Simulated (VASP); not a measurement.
Computed with PBE GGA, VASP's PBE PAW potentials (set 64) (plane waves; VASP).

Input for VASP

**INCAR**
```
! general
SYSTEM =Ca(CdP)2
PREC   =Accurate
ENCUT  =400
LREAL  =.False.
LASPH  =.True.
ICHARG =11

! electronic loop
EDIFF  =1E-6
NELM   =100
ALGO   =Normal
LMAXMIX=4

! smearing
ISMEAR =0
SIGMA  =0.05

! functional
GGA    =PE

! output
LWAVE  =.False.
LCHARG =.False.
```

**POSCAR**
```
Ca(CdP)2
1
    4.3082435065     0.0000000000     0.0000000000
   -2.1541217533     3.7310488269     0.0000000000
    0.0000000000     0.0000000000     7.0417184714
Ca Cd P
1 2 2
Direct
  0.0000000000   0.0000000000   0.0000000000
  0.3333330000   0.6666670000   0.6384254892
  0.6666670000   0.3333330000   0.3615745108
  0.6666670000   0.3333330000   0.7619265570
  0.3333330000   0.6666670000   0.2380734430
```

KPOINTS:
```
k-points along high-symmetry lines
10
Line-mode
Reciprocal
  0.000000   0.000000   0.000000 ! GAMMA
  0.500000   0.000000   0.000000 ! M

  0.500000   0.000000   0.000000 ! M
  0.333333   0.333333   0.000000 ! K

  0.333333   0.333333   0.000000 ! K
  0.000000   0.000000   0.000000 ! GAMMA

  0.000000   0.000000   0.000000 ! GAMMA
  0.000000   0.000000   0.500000 ! A

  0.000000   0.000000   0.500000 ! A
  0.500000   0.000000   0.500000 ! L

  0.500000   0.000000   0.500000 ! L
  0.333333   0.333333   0.500000 ! H

  0.333333   0.333333   0.500000 ! H
  0.000000   0.000000   0.500000 ! A

  0.500000   0.000000   0.500000 ! L
  0.500000   0.000000   0.000000 ! M

  0.333333   0.333333   0.500000 ! H
  0.333333   0.333333   0.000000 ! K
```

POTCAR, in this order: Ca_sv Cd P (PBE.64 set). Program: vasp_std. Read from the step before: CHGCAR.

The resulting files:

File OUTCAR:
```
 ion  position               nearest neighbor table
   1  0.000  0.000  0.000-   4 3.00   5 3.00   4 3.00   5 3.00   4 3.00   5 3.00
   2  0.333  0.667  0.638-   4 2.64   4 2.64   4 2.64   5 2.82   3 3.16   3 3.16   3 3.16
   3  0.667  0.333  0.362-   5 2.64   5 2.64   5 2.64   4 2.82   2 3.16   2 3.16   2 3.16
   4  0.667  0.333  0.762-   2 2.64   2 2.64   2 2.64   3 2.82   1 3.00   1 3.00   1 3.00
   5  0.333  0.667  0.238-   3 2.64   3 2.64   3 2.64   2 2.82   1 3.00   1 3.00   1 3.00
  LATTYP: Found a hexagonal cell.
 ALAT       =     4.3082435065
 C/A-ratio  =     1.6344755028
 Subroutine PRICEL returns:
 Original cell was already a primitive cell.
 Subroutine GETGRP returns: Found 12 space group operations
The static configuration has the point symmetry D_3d.
The dynamic configuration has the point symmetry D_3d.
 Subroutine INISYM returns: Found 12 space group operations
   k-points           NKPTS =     90   k-points in BZ     NKDIM =     90   number of bands    NBANDS=     26
   number of dos      NEDOS =    301   number of ions     NIONS =      5
   total plane-waves  NPLWV =  37632
   dimension x,y,z NGX =    28 NGY =   28 NGZ =   48
   dimension x,y,z NGXF=    56 NGYF=   56 NGZF=   96
   ions per type =               1   2   2
   PREC   = accura    normal or accurate (medium, high low for compatibility)
   ISTART =      0    job   : 0-new  1-cont  2-samecut
   ICHARG =     11    charge: 1-file 2-atom 10-const
   ISPIN  =      1    spin polarized calculation?
...
```

**OSZICAR**
```
       N       E                     dE             d eps       ncg     rms          rms(c)
DAV:   1     0.284110869189E+03    0.28411E+03   -0.19130E+04  4680   0.131E+03
DAV:   2    -0.670654363688E+00   -0.28478E+03   -0.28051E+03  4980   0.366E+02
DAV:   3    -0.157882829189E+02   -0.15118E+02   -0.14921E+02  7178   0.793E+01
DAV:   4    -0.161203343058E+02   -0.33205E+00   -0.33150E+00  6794   0.852E+00
DAV:   5    -0.161273336757E+02   -0.69994E-02   -0.69967E-02  6512   0.106E+00
DAV:   6    -0.161274688372E+02   -0.13516E-03   -0.13515E-03  6420   0.134E-01
DAV:   7    -0.161274740943E+02   -0.52571E-05   -0.52569E-05  6334   0.208E-02
DAV:   8    -0.161274742627E+02   -0.16839E-06   -0.16840E-06  4494   0.357E-03
   1 F= -.16127474E+02 E0= -.16127474E+02  d E =-.326564E-16
```

OUTCAR:
```
 val. band max:        3.5556766148   @ k =   0.0000   0.0000   0.0000

 cond. band min:       4.3956355668   @ k =   0.0000   0.0000   0.0000



 k-point     1 :       0.0000    0.0000    0.0000
  band No.  band energies     occupation
      1     -37.2860      2.00000
      2     -18.3524      2.00000
      3     -18.2777      2.00000
      4     -18.2776      2.00000
      5      -7.4128      2.00000
      6      -6.8335      2.00000
      7      -5.3068      2.00000
      8      -5.3068      2.00000
      9      -5.2795      2.00000
     10      -5.2795      2.00000
     11      -4.9417      2.00000
     12      -4.9417      2.00000
     13      -4.7810      2.00000
     14      -4.6163      2.00000
     15      -4.6163      2.00000
     16      -4.5456      2.00000
     17      -1.3003      2.00000
     18       2.3547      2.00000
     19       2.3547      2.00000
     20       3.4446      2.00000
     21       3.5557      2.00000
     22       3.5557      2.00000
     23       4.3956      0.00000
     24       4.6838      0.00000
     25       6.1325      0.00000
     26       6.2893      0.00000

 k-point     2 :       0.0556    0.0000    0.0000
  band No.  band energies     occupation
      1     -37.2859      2.00000
      2     -18.3520      2.00000
      3     -18.2793      2.00000
      4     -18.2780      2.00000
      5      -7.3950      2.00000
      6      -6.8299      2.00000
      7      -5.3028      2.00000
      8      -5.3027      2.00000
      9      -5.2749      2.00000
     10      -5.2744      2.00000
     11      -4.9486      2.00000
     12      -4.9425      2.00000
     13      -4.7804      2.00000
     14      -4.6260      2.00000
     15      -4.6166      2.00000
     16      -4.5239      2.00000
     17      -1.2668      2.00000
     18       2.1349      2.00000
     19       2.3275      2.00000
     20       3.2125      2.00000
     21       3.4834      2.00000
     22       3.4920      2.00000
     23       4.6479      0.00000
...
```

The density is held fixed in this step, so its total energy and stress have no physical meaning.

The structure comes from a computed database's CaCd2P2 entry (P-3m1); how it stands against other phases isn't given here. It was relaxed first.
